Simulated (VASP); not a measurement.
OSZICAR of a VASP run on Zn32HSe32:

OSZICAR:
```
...
RMM:   2    -0.196551623375E+03   -0.10597E-02   -0.11220E-02  1392   0.169E-01    0.774E-02
RMM:   3    -0.196551748773E+03   -0.12540E-03   -0.13551E-03  1394   0.627E-02    0.579E-02
RMM:   4    -0.196551757605E+03   -0.88318E-05   -0.18225E-04  1403   0.294E-02    0.340E-02
RMM:   5    -0.196551759806E+03   -0.22013E-05   -0.52080E-05  1034   0.150E-02
  39 F= -.19655176E+03 E0= -.19653349E+03  d E =-.377921E-02  mag=     1.0000
       N       E                     dE             d eps       ncg     rms          rms(c)
DAV:   1    -0.196553321896E+03   -0.15643E-02   -0.21179E-01  1456   0.757E-01    0.945E-02
RMM:   2    -0.196553526868E+03   -0.20497E-03   -0.22321E-03  1392   0.808E-02    0.332E-02
RMM:   3    -0.196553552336E+03   -0.25468E-04   -0.28491E-04  1372   0.303E-02    0.227E-02
RMM:   4    -0.196553554383E+03   -0.20473E-05   -0.41951E-05   984   0.139E-02
  40 F= -.19655355E+03 E0= -.19653530E+03  d E =-.179458E-02  mag=     1.0000
       N       E                     dE             d eps       ncg     rms          rms(c)
DAV:   1    -0.196554917353E+03   -0.13650E-02   -0.43704E-01  1408   0.109E+00    0.134E-01
RMM:   2    -0.196555337559E+03   -0.42021E-03   -0.45868E-03  1392   0.118E-01    0.490E-02
RMM:   3    -0.196555390001E+03   -0.52442E-04   -0.59001E-04  1392   0.439E-02    0.339E-02
RMM:   4    -0.196555394468E+03   -0.44666E-05   -0.89904E-05  1298   0.208E-02
  41 F= -.19655539E+03 E0= -.19653717E+03  d E =-.363466E-02  mag=     1.0000
       N       E                     dE             d eps       ncg     rms          rms(c)
DAV:   1    -0.196554483448E+03    0.90655E-03   -0.17483E+00  1408   0.218E+00    0.270E-01
RMM:   2    -0.196556169512E+03   -0.16861E-02   -0.18389E-02  1392   0.234E-01    0.974E-02
RMM:   3    -0.196556378451E+03   -0.20894E-03   -0.23597E-03  1392   0.874E-02    0.668E-02
RMM:   4    -0.196556395635E+03   -0.17184E-04   -0.35597E-04  1413   0.411E-02    0.476E-02
RMM:   5    -0.196556394875E+03    0.75974E-06   -0.94573E-05  1269   0.203E-02
  42 F= -.19655639E+03 E0= -.19653823E+03  d E =-.463507E-02  mag=     1.0000
       N       E                     dE             d eps       ncg     rms          rms(c)
DAV:   1    -0.196556354708E+03    0.40927E-04   -0.11108E-01  1440   0.548E-01    0.672E-02
RMM:   2    -0.196556458032E+03   -0.10332E-03   -0.11331E-03  1392   0.577E-02    0.223E-02
RMM:   3    -0.196556468489E+03   -0.10457E-04   -0.13867E-04  1287   0.215E-02    0.155E-02
RMM:   4    -0.196556468890E+03   -0.40091E-06   -0.20657E-05   858   0.993E-03
  43 F= -.19655647E+03 E0= -.19653829E+03  d E =-.470908E-02  mag=     1.0000
       N       E                     dE             d eps       ncg     rms          rms(c)
DAV:   1    -0.196557190458E+03   -0.72197E-03   -0.17076E-01  1440   0.706E-01    0.999E-02
RMM:   2    -0.196557426620E+03   -0.23616E-03   -0.25874E-03  1392   0.789E-02    0.302E-02
RMM:   3    -0.196557457729E+03   -0.31109E-04   -0.32629E-04  1372   0.300E-02    0.247E-02
RMM:   4    -0.196557458319E+03   -0.59007E-06   -0.37609E-05   981   0.130E-02
  44 F= -.19655746E+03 E0= -.19653929E+03  d E =-.989429E-03  mag=     1.0000
       N       E                     dE             d eps       ncg     rms          rms(c)
DAV:   1    -0.196557379172E+03    0.78557E-04   -0.69679E-01  1408   0.143E+00    0.199E-01
RMM:   2    -0.196558330873E+03   -0.95170E-03   -0.10448E-02  1392   0.162E-01    0.633E-02
RMM:   3    -0.196558461252E+03   -0.13038E-03   -0.13428E-03  1396   0.614E-02    0.524E-02
RMM:   4    -0.196558465786E+03   -0.45343E-05   -0.15877E-04  1396   0.281E-02    0.346E-02
RMM:   5    -0.196558465440E+03    0.34585E-06   -0.52058E-05  1054   0.143E-02
  45 F= -.19655847E+03 E0= -.19654033E+03  d E =-.199655E-02  mag=     1.0000
       N       E                     dE             d eps       ncg     rms          rms(c)
DAV:   1    -0.196559069415E+03   -0.60363E-03   -0.15332E-01  1440   0.663E-01    0.101E-01
RMM:   2    -0.196559278942E+03   -0.20953E-03   -0.22708E-03  1392   0.708E-02    0.304E-02
RMM:   3    -0.196559306080E+03   -0.27139E-04   -0.27754E-04  1349   0.269E-02    0.231E-02
RMM:   4    -0.196559308212E+03   -0.21316E-05   -0.37553E-05   929   0.120E-02
  46 F= -.19655931E+03 E0= -.19654117E+03  d E =-.842772E-03  mag=     1.0000
       N       E                     dE             d eps       ncg     rms          rms(c)
DAV:   1    -0.196559399213E+03   -0.93132E-04   -0.18727E-01  1408   0.733E-01    0.110E-01
RMM:   2    -0.196559653157E+03   -0.25394E-03   -0.27305E-03  1392   0.795E-02    0.335E-02
RMM:   3    -0.196559686191E+03   -0.33034E-04   -0.34001E-04  1384   0.298E-02    0.274E-02
RMM:   4    -0.196559687717E+03   -0.15260E-05   -0.39940E-05   959   0.138E-02
  47 F= -.19655969E+03 E0= -.19654156E+03  d E =-.122228E-02  mag=     1.0000
       N       E                     dE             d eps       ncg     rms          rms(c)
DAV:   1    -0.196560137233E+03   -0.45104E-03   -0.12701E-01  1440   0.606E-01    0.730E-02
RMM:   2    -0.196560273097E+03   -0.13586E-03   -0.14881E-03  1392   0.645E-02    0.240E-02
RMM:   3    -0.196560292227E+03   -0.19130E-04   -0.19145E-04  1339   0.243E-02    0.198E-02
RMM:   4    -0.196560293631E+03   -0.14040E-05   -0.26567E-05   880   0.114E-02
  48 F= -.19656029E+03 E0= -.19654214E+03  d E =-.605914E-03  mag=     1.0000
       N       E                     dE             d eps       ncg     rms          rms(c)
DAV:   1    -0.196559913821E+03    0.37841E-03   -0.11433E+00  1408   0.182E+00    0.219E-01
RMM:   2    -0.196561136262E+03   -0.12224E-02   -0.13382E-02  1392   0.189E-01    0.696E-02
RMM:   3    -0.196561308599E+03   -0.17234E-03   -0.17329E-03  1394   0.717E-02    0.594E-02
RMM:   4    -0.196561315581E+03   -0.69826E-05   -0.20422E-04  1405   0.312E-02    0.369E-02
RMM:   5    -0.196561316262E+03   -0.68033E-06   -0.65020E-05  1124   0.165E-02
  49 F= -.19656132E+03 E0= -.19654309E+03  d E =-.162854E-02  mag=     1.0000
       N       E                     dE             d eps       ncg     rms          rms(c)
DAV:   1    -0.196561198658E+03    0.11692E-03   -0.19273E-01  1472   0.745E-01    0.920E-02
RMM:   2    -0.196561409380E+03   -0.21072E-03   -0.23278E-03  1392   0.780E-02    0.297E-02
RMM:   3    -0.196561440799E+03   -0.31418E-04   -0.30308E-04  1381   0.300E-02    0.240E-02
RMM:   4    -0.196561443011E+03   -0.22121E-05   -0.38373E-05  1002   0.129E-02
  50 F= -.19656144E+03 E0= -.19654319E+03  d E =-.175529E-02  mag=     1.0000
       N       E                     dE             d eps       ncg     rms          rms(c)
DAV:   1    -0.196561876603E+03   -0.43580E-03   -0.31856E-01  1440   0.959E-01    0.103E-01
RMM:   2    -0.196562146910E+03   -0.27031E-03   -0.29244E-03  1392   0.920E-02    0.352E-02
RMM:   3    -0.196562182488E+03   -0.35578E-04   -0.37043E-04  1392   0.345E-02    0.278E-02
RMM:   4    -0.196562184456E+03   -0.19682E-05   -0.50005E-05  1074   0.152E-02
  51 F= -.19656218E+03 E0= -.19654390E+03  d E =-.741445E-03  mag=     1.0000
       N       E                     dE             d eps       ncg     rms          rms(c)
DAV:   1    -0.196562323234E+03   -0.14075E-03   -0.69484E-02  1496   0.449E-01    0.476E-02
RMM:   2    -0.196562381415E+03   -0.58181E-04   -0.63555E-04  1392   0.448E-02    0.178E-02
RMM:   3    -0.196562389613E+03   -0.81980E-05   -0.83571E-05  1171   0.166E-02    0.141E-02
RMM:   4    -0.196562390326E+03   -0.71320E-06   -0.13314E-05   824   0.874E-03
  52 F= -.19656239E+03 E0= -.19654410E+03  d E =-.947315E-03  mag=     1.0000
       N       E                     dE             d eps       ncg     rms          rms(c)
DAV:   1    -0.196562298638E+03    0.90975E-04   -0.27785E-01  1440   0.895E-01    0.965E-02
RMM:   2    -0.196562532999E+03   -0.23436E-03   -0.25406E-03  1392   0.858E-02    0.330E-02
RMM:   3    -0.196562563753E+03   -0.30753E-04   -0.32163E-04  1392   0.322E-02    0.257E-02
RMM:   4    -0.196562565533E+03   -0.17810E-05   -0.44490E-05  1025   0.144E-02
  53 F= -.19656257E+03 E0= -.19654426E+03  d E =-.112252E-02  mag=     1.0000
       N       E                     dE             d eps       ncg     rms          rms(c)
DAV:   1    -0.196562846829E+03   -0.28308E-03   -0.14726E-01  1448   0.652E-01    0.723E-02
RMM:   2    -0.196562966705E+03   -0.11988E-03   -0.12730E-03  1392   0.615E-02    0.248E-02
RMM:   3    -0.196562982678E+03   -0.15973E-04   -0.16248E-04  1343   0.229E-02    0.192E-02
RMM:   4    -0.196562984145E+03   -0.14672E-05   -0.24314E-05   860   0.113E-02
  54 F= -.19656298E+03 E0= -.19654468E+03  d E =-.418612E-03  mag=     1.0000
       N       E                     dE             d eps       ncg     rms          rms(c)
DAV:   1    -0.196562908832E+03    0.73847E-04   -0.40015E-01  1408   0.107E+00    0.118E-01
RMM:   2    -0.196563229680E+03   -0.32085E-03   -0.34107E-03  1392   0.988E-02    0.392E-02
RMM:   3    -0.196563272138E+03   -0.42458E-04   -0.43119E-04  1395   0.369E-02    0.305E-02
RMM:   4    -0.196563275487E+03   -0.33487E-05   -0.61408E-05  1118   0.172E-02
  55 F= -.19656328E+03 E0= -.19654497E+03  d E =-.709953E-03  mag=     1.0000
       N       E                     dE             d eps       ncg     rms          rms(c)
DAV:   1    -0.196563499417E+03   -0.22728E-03   -0.45327E-02  1520   0.364E-01    0.445E-02
RMM:   2    -0.196563547147E+03   -0.47730E-04   -0.52170E-04  1392   0.424E-02    0.157E-02
RMM:   3    -0.196563553314E+03   -0.61674E-05   -0.68645E-05  1111   0.156E-02    0.121E-02
RMM:   4    -0.196563553967E+03   -0.65215E-06   -0.11498E-05   818   0.826E-03
  56 F= -.19656355E+03 E0= -.19654526E+03  d E =-.278480E-03  mag=     1.0000
```

Q: Which electronic solver shows in the log?

A: Both blocked Davidson (DAV) and RMM-DIIS (RMM) show: each ionic step opens with Davidson and goes on with RMM-DIIS. The INCAR had ALGO = Fast.

Q: How was spin treated?

A: Collinear spin (ISPIN = 2): the summary line carries one mag value, 1.00 μB in the cell.

Q: Can the final energy be trusted as converged?

A: The calculation finished and met its thresholds. It stopped with EDIFF = 1E-5, NELM = 100, NSW = 120 and EDIFFG = -0.03 after 56 ionic steps (PBE GGA, plane waves, VASP's PBE PAW potentials (set 64)). The cell is charged, with a uniform compensating background. The supercell is sampled at Γ alone, which is coarse: total energies, pressure and levels can be off, energies of defects by several tenths of an eV.

The cell is a supercell with a defect, built from ZnSe (zinc blende): H_i, charge +2. The total moment is imposed (NUPDOWN) at 1 μB, the least that an odd number of electrons allows. The moment is spread thinly over the Se atoms, with none on H: the second positive charge is a hole in the host's valence band, not a charge state localised at the hydrogen.
